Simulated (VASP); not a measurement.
# MgB2 with PBEsol + D3(BJ): from relaxation to properties, part 2 of 5

What structure and properties does PBEsol + D3(BJ) give MgB2, and how near are they to the measured ones? Left out of this account: at least 7 further runs (self-consistent run: it repeats an earlier run and gave the same numbers). The start is a cell from a database of measured crystal structures.

VASP 6.6.1; PBEsol with D3(BJ); plane waves and PAW (Mg, B).

Still holding for the runs below: The k-mesh is coarse for a metal.

So far. Step 2 (Full relaxation (PBEsol + D3(BJ))): It ends with forces that vanish by symmetry and a pressure of 0.00 GPa. The volume lies -4.7 % from that of the database's start, part of which can be the thermal and zero-point expansion of its experiment.

### 3. Second relaxation

A relaxation keeps the plane waves of the cell it began with, so it is repeated from the new cell, on a basis made for it.

INCAR

```
SYSTEM = MgB2
PREC = Accurate
ENCUT = 420
EDIFF = 1E-06
NELM = 100
ISMEAR = 0
SIGMA = 0.05
LREAL = .FALSE.
ALGO = Normal
GGA = PS
IVDW = 12
NBANDS = 10
LORBIT = 11
LWAVE = .FALSE.
LCHARG = .FALSE.
KPAR = 2
IBRION = 2
NSW = 60
ISIF = 3
EDIFFG = -0.01
```

POSCAR

```
MgB2
1.0
    3.0367461370      0.0000000000      0.0000000000
   -1.5183730685      2.6298992995      0.0000000000
    0.0000000000      0.0000000000      3.4654839979
Mg B
1 2
Direct
    0.0000000000      0.0000000000      0.0000000000
    0.3333333333      0.6666666667      0.5000000000
    0.6666666667      0.3333333333      0.5000000000
```

KPOINTS

```
Automatic mesh
0
Gamma
7 7 6
0 0 0
```

The projector-augmented-wave data sets are Mg and B (PBE family, release 64).

Command:

```bash
mpirun -np 2 vasp_std
```

Log:

```text
[banner, memory and clock lines left out]
running    2 mpi-ranks, on    1 nodes
 distrk:  each k-point on    1 cores,    2 groups
 distr:  one band on    1 cores,    1 groups

 POSCAR found type information on POSCAR MgB
 POSCAR found :  2 types and       3 ions
 [... a notice as in an earlier step ...]

 LDA part: xc-table for (Slater+PW92), standard interpolation
 POSCAR, INCAR and KPOINTS ok, starting setup
 FFT: planning ... GRIDC
 FFT: planning ... GRID_SOFT
 FFT: planning ... GRID
 WAVECAR not read
 entering main loop
       N       E                     dE             d eps       ncg     rms          rms(c)
DAV:   1    -0.135239308066E+01   -0.13524E+01   -0.34325E+03   736   0.561E+02
DAV:   2    -0.175591455610E+02   -0.16207E+02   -0.15408E+02   846   0.967E+01
DAV:   3    -0.178960645333E+02   -0.33692E+00   -0.33638E+00   806   0.118E+01
DAV:   4    -0.178967632054E+02   -0.69867E-03   -0.69862E-03   846   0.596E-01
DAV:   5    -0.178967654259E+02   -0.22205E-05   -0.22206E-05   764   0.291E-02    0.538E+00
DAV:   6    -0.164530665708E+02    0.14437E+01   -0.19587E+00   698   0.683E+00    0.249E+00
DAV:   7    -0.162235596075E+02    0.22951E+00   -0.90423E-01   720   0.461E+00    0.782E-01
DAV:   8    -0.162202929623E+02    0.32666E-02   -0.77337E-02   708   0.161E+00    0.294E-01
DAV:   9    -0.162158427451E+02    0.44502E-02   -0.10674E-02   722   0.510E-01    0.554E-02
DAV:  10    -0.162158250162E+02    0.17729E-04   -0.12781E-03   780   0.194E-01    0.340E-02
DAV:  11    -0.162157705389E+02    0.54477E-04   -0.21476E-04   706   0.793E-02    0.176E-03
DAV:  12    -0.162157707710E+02   -0.23213E-06   -0.23081E-06   766   0.115E-02
   1 F= -.16955213E+02 E0= -.16954877E+02  d E =-.169552E+02
 curvature:   0.00 expect dE= 0.000E+00 dE for cont linesearch  0.000E+00
 trial: gam= 0.00000 g(F)=  0.472E-49 g(S)=  0.223E-06 ort = 0.000E+00 (trialstep = 0.100E+01)
 search vector abs. value=  0.223E-06
 reached required accuracy - stopping structural energy minimisation
```

It took 3 s on 2 MPI ranks of Intel Xeon 6975P-C (Granite Rapids), shared host; peak memory 0.25 GiB; 3.1 s of CPU time.

Parts of OUTCAR (step 3):

```text
  LATTYP: Found a hexagonal cell.
 ALAT       =     3.0367461370
 C/A-ratio  =     1.1411833066

The static configuration has the point symmetry D_6h.

 Found     32 irreducible k-points:

   dimension x,y,z NGX =    20 NGY =   20 NGZ =   24
   dimension x,y,z NGXF=    40 NGYF=   40 NGZF=   48

   ENCUT  =  420.0 eV  30.87 Ry    5.56 a.u.   5.07  5.07  5.79*2*pi/ulx,y,z

   NELECT =       8.0000    total number of electrons

 E-fermi :   5.3854

 k-point     1 :       0.0000    0.0000    0.0000
  band No.  band energies     occupation
      1      -7.1663      2.00000
      2       2.5038      2.00000
      3       5.9225      0.00000
      4       5.9225      0.00000
      5       7.3081      0.00000
      6      12.0027      0.00000
      7      12.0027      0.00000
    ...

 k-point     2 :       0.1429   -0.0000    0.0000
  band No.  band energies     occupation
      1      -6.8025      2.00000
      2       2.8575      2.00000
      3       4.3038      2.00000
      4       5.1739      2.00000
      5       7.6253      0.00000
      6      11.7290      0.00000
      7      13.4914      0.00000
      8      14.6228      0.00000
      9      14.8121      0.00000
    ...

 Edisp (eV)   -0.73944

  Total      -0.00156    -0.00156     0.00300     0.00000    -0.00000     0.00000
  in kB      -0.09010    -0.09010     0.17373     0.00000    -0.00000     0.00000
  external pressure =       -0.00 kB  Pullay stress =        0.00 kB

  energy-cutoff  :      420.00
  volume of cell :       27.68
      direct lattice vectors                 reciprocal lattice vectors
     3.036746137  0.000000000  0.000000000     0.329299834  0.190121348  0.000000000
    -1.518373069  2.629899299  0.000000000     0.000000000  0.380242696  0.000000000
     0.000000000  0.000000000  3.465483998     0.000000000  0.000000000  0.288559982

 POSITION                                       TOTAL-FORCE (eV/Angst)
 -----------------------------------------------------------------------------------
      0.00000      0.00000      0.00000         0.000000      0.000000     -0.000000
     -0.00000      1.75327      1.73274        -0.000000      0.000000      0.000000
      1.51837      0.87663      1.73274         0.000000      0.000000     -0.000000
 -----------------------------------------------------------------------------------
    total drift:                                0.000000     -0.000000     -0.000000

  FREE ENERGIE OF THE ION-ELECTRON SYSTEM (eV)
  ---------------------------------------------------
  free  energy   TOTEN  =       -16.9552134387 eV

  energy  without entropy=      -16.9545396737  energy(sigma->0) =      -16.95487656

 total charge
# of ion       s       p       d       tot
------------------------------------------
    1        0.163   0.192   0.064   0.419
    2        0.695   1.264   0.000   1.959
    3        0.695   1.264   0.000   1.959
--------------------------------------------------
tot          1.554   2.720   0.064   4.337

[... 3 parts as in an earlier step ...]

[... 7 further parts left out ...]
```

CONTCAR:

```
MgB2
   1.00000000000000
     3.0367461370000002    0.0000000000000000    0.0000000000000000
    -1.5183730685000001    2.6298992994999999    0.0000000000000000
     0.0000000000000000    0.0000000000000000    3.4654839978999998
  Mg              B
     1     2
Direct
     0.0000000000000000    0.0000000000000000    0.0000000000000000
     0.3333333332999970    0.6666666667000030    0.5000000000000000
     0.6666666667000030    0.3333333332999970    0.5000000000000000
```

Little changed from the start: no atom moved by 0.005 Å and no cell edge by 0.1 %.

Numbers from this step:

```
energy at zero smearing         : -16.95 eV
pressure                        : -2.16e-4 GPa
SCF cycles over all ionic steps : 12
```

It ends with forces that vanish by symmetry and a pressure of 0.00 GPa. The volume moved by under 0.01 %: the run met its threshold at the first step.

### 4. Single point with fields (PBEsol + D3(BJ))

The relaxed cell gets a fresh self-consistent run, on a basis set for its own volume, to fix the density and to check the remaining stress.

INCAR, as its differences from that of step 3:

```diff
@@ -14,7 +14,5 @@
 LWAVE = .FALSE.
-LCHARG = .FALSE.
-KPAR = 2
-IBRION = 2
-NSW = 60
-ISIF = 3
-EDIFFG = -0.01
+LCHARG = .TRUE.
+ISIF = 2
+LELF = .TRUE.
+LVHAR = .TRUE.
```

POSCAR is that of step 3.

KPOINTS is that of step 3.

Command:

```bash
mpirun -np 2 vasp_std
```

Log:

```text
[banner, memory and clock lines left out]
running    2 mpi-ranks, on    1 nodes
 distrk:  each k-point on    2 cores,    1 groups
 distr:  one band on    1 cores,    2 groups

 POSCAR found type information on POSCAR MgB
 POSCAR found :  2 types and       3 ions
 [... a notice as in an earlier step ...]

 LDA part: xc-table for (Slater+PW92), standard interpolation
 POSCAR, INCAR and KPOINTS ok, starting setup
 FFT: planning ... GRIDC
 FFT: planning ... GRID_SOFT
 FFT: planning ... GRID
 WAVECAR not read
 entering main loop
       N       E                     dE             d eps       ncg     rms          rms(c)
DAV:   1    -0.135239308058E+01   -0.13524E+01   -0.34325E+03   736   0.561E+02
[... 1 cycle as in an earlier step ...]
DAV:   3    -0.178960645332E+02   -0.33692E+00   -0.33638E+00   806   0.118E+01
[... 1 cycle as in an earlier step ...]
DAV:   5    -0.178967654260E+02   -0.22206E-05   -0.22206E-05   764   0.291E-02    0.538E+00
[... 1 cycle as in an earlier step ...]
DAV:   7    -0.162235596076E+02    0.22951E+00   -0.90423E-01   720   0.461E+00    0.782E-01
DAV:   8    -0.162202929621E+02    0.32666E-02   -0.77337E-02   708   0.161E+00    0.294E-01
[... 1 cycle as in an earlier step ...]
DAV:  10    -0.162158250163E+02    0.17729E-04   -0.12781E-03   780   0.194E-01    0.340E-02
DAV:  11    -0.162157705382E+02    0.54478E-04   -0.21476E-04   706   0.793E-02    0.176E-03
DAV:  12    -0.162157707711E+02   -0.23290E-06   -0.23081E-06   766   0.115E-02
   1 F= -.16955213E+02 E0= -.16954877E+02  d E =-.673765E-03
```

Wall time 3 s (2 MPI ranks); peak memory 0.23 GiB; 3.2 s of CPU time.

OUTCAR, selected parts (step 4):

```text
The static configuration has the point symmetry D_6h.

 Found     32 irreducible k-points:

   NELECT =       8.0000    total number of electrons

 E-fermi :   5.3854

 Edisp (eV)   -0.73944

  Total      -0.00156    -0.00156     0.00300    -0.00000     0.00000    -0.00000
  in kB      -0.09010    -0.09010     0.17373    -0.00000     0.00000    -0.00000
  external pressure =       -0.00 kB  Pullay stress =        0.00 kB

 POSITION                                       TOTAL-FORCE (eV/Angst)
 -----------------------------------------------------------------------------------
      0.00000      0.00000      0.00000         0.000000      0.000000      0.000000
     -0.00000      1.75327      1.73274         0.000000      0.000000     -0.000000
      1.51837      0.87663      1.73274        -0.000000      0.000000      0.000000
 -----------------------------------------------------------------------------------
    total drift:                                0.000000     -0.000000     -0.000000

  energy  without entropy=      -16.9545396738  energy(sigma->0) =      -16.95487656

[... 17 parts as in an earlier step ...]
```

This step gave:

| Item | Value |
| --- | --- |
| SCF cycles | 12 |

Valence electrons inside each PAW sphere by angular momentum. Sphere charges, by row:

```csv
atom,s (e),p (e),d (e),tot (e)
Mg1,0.163,0.192,0.064,0.419
B2,0.695,1.264,0,1.959
B3,0.695,1.264,0,1.959
```

Valence density in the ab plane at fractional z = 0.500, with atoms of B within 0.2 Å of it. It is the smooth field of the valence electrons, not physical close to the nuclei.

Ten even steps from '_' (0.12 e/Å³) to '@' (0.89 e/Å³):
```
____..::--++%%@@@@%%++--::..____
__..::--++##@@@@@@##++--::..____
..::--++##%%%%%%%%##++--::......
::--++####**++**####++--::::::::
==++##%%**----**%%##++==--------
**%%@@%%++--++%%@@%%**++++++++++
%%@@@@%%****%%@@@@%%%%########%%
@@@@@@%%##%%@@@@@@@@@@%%##%%@@@@
%%%%########%%%%@@@@%%****%%@@@@
**++++++++++**%%@@%%++--++%%@@%%
==--------==++##%%**----**%%##++
::::::::::--++####**++**####++--
........::--++##%%%%%%%%##++--::
______..::--++##@@@@@@##++--::..
______..::--++%%@@@@%%++--::..__
______..::==**%%@@%%**==::..____
```
Columns run along a (3.0 Å), rows up along b (3.0 Å). Atoms in or near the plane, at fractional coordinates: B at (0.33, 0.67), B at (0.67, 0.33).

Electrostatic potential energy in the ab plane at fractional z = 0.500, with atoms of B within 0.2 Å of it. With pseudopotentials it is smooth inside the atoms' cores, unlike the true potential.

Ten even steps from '_' (-31 eV) to '@' (2 eV):
```
@@@@@@@@%%%%**++++**%%%%@@@@@@@@
@@@@@@%%##==..__..==##%%@@@@@@@@
@@@@%%##::__....__::##%%@@@@@@@@
@@%%##::__++@@++__::##@@@@@@@@@@
%%%%==__++@@@@++__==%%%%@@%%%%%%
%%**....@@@@@@....**%%%%######%%
##++__..++++..__++##**==::::==**
##++..______..++##++..______..++
##**==::::==**##++__..++++..__++
%%%%######%%%%**....@@@@@@....**
%%%%%%%%@@%%%%==__++@@@@++__==%%
@@@@@@@@@@@@##::__++@@++__::##%%
@@@@@@@@@@%%##::__....__::##%%@@
@@@@@@@@@@%%##==..__..==##%%@@@@
@@@@@@@@@@%%%%**++++**%%%%@@@@@@
@@@@@@@@@@%%%%######%%%%@@@@@@@@
```
Columns run along a (3.0 Å; values clipped at the 3rd and 97th percentile), rows up along b (3.0 Å). Atoms in or near the plane, at fractional coordinates: B at (0.33, 0.67), B at (0.67, 0.33).

ELF in the ab plane at fractional z = 0.500, with atoms of B within 0.2 Å of it. It is the smooth field of the valence electrons, not physical close to the nuclei.

Ten even steps from '_' (0.01) to '@' (0.91):
```
__..::==**%%@@@@@@@@%%**==::..__
..::==++**##%%%%%%####++==::....
--==++**++++====++++**++==--::::
++****++--..__..--++****++======
##%%##++..____..++##%%##**++++**
@@@@%%==______==%%@@@@%%****##%%
@@@@%%==....==%%@@@@@@##++++##@@
@@@@%%++--++%%@@@@@@%%++--++%%@@
@@@@##++++##@@@@@@%%==....==%%@@
@@%%##****%%@@@@%%==______==%%@@
##**++++**##%%##++..____..++##%%
++======++****++--..__..--++****
--::::--==++**++++====++++**++==
......::==++####%%%%%%##**++==::
____..::==**%%@@@@@@@@%%**==::..
____..--++##@@@@@@@@@@##++--..__
```
Columns run along a (3.0 Å), rows up along b (3.0 Å). Atoms in or near the plane, at fractional coordinates: B at (0.33, 0.67), B at (0.67, 0.33).

In this run the pressure is 0.00 GPa, small enough to go on; single stress components reach 0.02 GPa.

[end of part 2 of 5]

[Lines on the potential files, build, host, timing and source positions are cut from VASP's logs without a mark.]

[Logs are printed without paths, hosts, clocks, repeated set-up lines and the standing remarks that a program may print on its own settings, such as how far it seeks lower states.]

[Hosts, paths, dates, database ids (printed as entryN), source tags and the programs' standing remarks are cut or masked in the printed files.]

[A measured line is paired with the nearest computed mode of its activity, which favours agreement.]

[In band tables of VASP the shares of atoms and orbitals are scaled to a sum of 1 inside the atoms' spheres.]
